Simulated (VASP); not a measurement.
Method: PBEsol GGA, VASP's PBE PAW potentials (set 64) (plane waves; VASP 6.6.1).

A VASP calculation is set up with these files.

POSCAR:
```
Si
1
    5.4655091320     0.0000000000     0.0000000000
    0.0000000000     3.8923064961     0.0000000000
    0.0000000000     0.0000000000     3.8316143410
Si
4
Direct
  0.9990045633   0.0000000000   1.0000000000
  0.2509954367   0.0000000000   0.5000000000
  0.4990045633   0.5000000000   0.5000000000
  0.7509954367   0.5000000000   0.0000000000
```

### KPOINTS
```
Regular mesh
0
Gamma
4 6 6
0 0 0
```

**INCAR**
```
SYSTEM = Si
PREC = Accurate
ENCUT = 500
EDIFF = 1E-6
NELM = 100
ALGO = Normal
LREAL = .FALSE.
LASPH = .TRUE.
ISMEAR = 0
SIGMA = 0.05
GGA = PS
LWAVE = .FALSE.
LCHARG = .FALSE.
IBRION = 2
ISIF = 3
NSW = 30
EDIFFG = -0.01
LATTICE_CONSTRAINTS = .FALSE. .FALSE. .TRUE.
```

POTCAR, in this order: Si (PBE.64 set). Program: vasp_std.

Output of the run:

### OUTCAR
```
 ion  position               nearest neighbor table
   1  0.999  0.000  0.000-   2 2.36   2 2.36   4 2.37   4 2.37
   2  0.251  0.000  0.500-   1 2.36   1 2.36   3 2.37   3 2.37
   3  0.499  0.500  0.500-   4 2.36   4 2.36   2 2.37   2 2.37
   4  0.751  0.500  0.000-   3 2.36   3 2.36   1 2.37   1 2.37
  LATTYP: Found a simple orthorhombic cell.
 ALAT       =     3.8316143410
 B/A-ratio  =     1.0158398392
 C/A-ratio  =     1.4264246465
 Subroutine PRICEL returns following result:
  LATTYP: Found a body centered orthorhombic cell.
 ALAT       =     3.8316143410
 B/A-ratio  =     1.0158398392
 C/A-ratio  =     1.4264246465
 Subroutine GETGRP returns: Found  8 space group operations
The static configuration has the point symmetry C_2v.
 The point group associated with its full space group is D_2h.
The dynamic configuration has the point symmetry C_2v.
 Subroutine INISYM returns: Found  8 space group operations
 Subroutine IBZKPT returns following result:
 Found     48 irreducible k-points:

 Following reciprocal coordinates:
            Coordinates               Weight
  0.000000  0.000000  0.000000      1.000000
  0.250000  0.000000  0.000000      2.000000
  0.500000  0.000000  0.000000      1.000000
  0.000000  0.166667  0.000000      2.000000
  0.250000  0.166667  0.000000      4.000000
  0.500000  0.166667  0.000000      2.000000
  0.000000  0.333333  0.000000      2.000000
  0.250000  0.333333  0.000000      4.000000
  0.500000  0.333333  0.000000      2.000000
  0.000000  0.500000  0.000000      1.000000
  0.250000  0.500000  0.000000      2.000000
  0.500000  0.500000  0.000000      1.000000
  0.000000  0.000000  0.166667      2.000000
  0.250000  0.000000  0.166667      4.000000
  0.500000  0.000000  0.166667      2.000000
  0.000000  0.166667  0.166667      4.000000
...
```

OSZICAR:
```
       N       E                     dE             d eps       ncg     rms          rms(c)
DAV:   1     0.287311232817E+02    0.28731E+02   -0.59746E+03  1152   0.103E+03
DAV:   2    -0.211253596722E+02   -0.49856E+02   -0.45567E+02  1608   0.136E+02
DAV:   3    -0.233516816260E+02   -0.22263E+01   -0.21755E+01  1484   0.279E+01
DAV:   4    -0.233881808549E+02   -0.36499E-01   -0.36409E-01  1408   0.443E+00
DAV:   5    -0.233890878724E+02   -0.90702E-03   -0.90569E-03  1428   0.615E-01    0.688E+00
DAV:   6    -0.230936064392E+02    0.29548E+00   -0.13922E-01  1320   0.206E+00    0.413E+00
DAV:   7    -0.229578548157E+02    0.13575E+00   -0.27159E-01  1332   0.294E+00    0.237E-01
DAV:   8    -0.229589437390E+02   -0.10889E-02   -0.14895E-02  1368   0.829E-01    0.948E-02
DAV:   9    -0.229590673232E+02   -0.12358E-03   -0.50518E-04  1392   0.156E-01    0.794E-02
DAV:  10    -0.229591137829E+02   -0.46460E-04   -0.10365E-04  1368   0.649E-02    0.239E-02
DAV:  11    -0.229591131703E+02    0.61264E-06   -0.16837E-06  1060   0.103E-02
   1 F= -.22959113E+02 E0= -.22959113E+02  d E =-.229591E+02
```

### OUTCAR
```
------------------------ aborting loop because EDIFF is reached ----------------------------------------
  FORCE on cell =-STRESS in cart. coord.  units (eV):
  Direction    XX          YY          ZZ          XY          YZ          ZX
  --------------------------------------------------------------------------------------
  Total       -0.7971741     -1.2125626     -0.0174065      0.0000000      0.0000000      0.0000000
  in kB      -15.6691093    -23.8339105     -0.3421398      0.0000000      0.0000000      0.0000000
  external PRESSURE =     -13.2817199 kB  Pullay stress =       0.0000000 kB
  volume of cell :       81.51
      direct lattice vectors                 reciprocal lattice vectors
     5.465509132  0.000000000  0.000000000     0.182965571  0.000000000  0.000000000
     0.000000000  3.892306496  0.000000000     0.000000000  0.256917075  0.000000000
     0.000000000  0.000000000  3.831614341     0.000000000  0.000000000  0.260986600
 POSITION                                       TOTAL-FORCE (eV/Angst)
 -----------------------------------------------------------------------------------
      5.46007      0.00000      0.00000        -0.003297      0.000000     -0.000000
      1.37182      0.00000      1.91581         0.003297     -0.000000      0.000000
      2.72731      1.94615      1.91581        -0.003297      0.000000     -0.000000
      4.10457      1.94615      0.00000         0.003297     -0.000000      0.000000
 -----------------------------------------------------------------------------------
    total drift:                                0.000000     -0.000000     -0.000000
  FREE ENERGIE OF THE ION-ELECTRON SYSTEM (eV)
  ---------------------------------------------------
  free  energy   TOTEN  =       -22.9591131703 eV

  energy  without entropy=      -22.9591131702  energy(sigma->0) =      -22.95911317

 reached required accuracy - stopping structural energy minimisation
```
(Selected blocks of OUTCAR.)

The compound is Si in the diamond structure. This cell is a (110) film stretched in its plane: the first two cell lengths are held fixed, and the third is free to relax. The stretch is larger along the second axis than along the first, as the ratio of the first length to the second is below the √2 of cubic silicon.
